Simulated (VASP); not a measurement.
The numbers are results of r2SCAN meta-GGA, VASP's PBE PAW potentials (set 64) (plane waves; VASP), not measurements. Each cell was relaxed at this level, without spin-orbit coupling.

Problem. Which of these comes out without a gap?
A) Al2CdS4, I-4 (82)
B) Al, Fm-3m (225)
C) CdSe, P6_3mc (186)
D) NaH, Fm-3m (225)

Solution. B, Al, Fm-3m (225). The others have gaps of 1.10 eV (CdSe, P6_3mc (186)), 4.44 eV (NaH, Fm-3m (225)), 3.40 eV (Al2CdS4, I-4 (82)).
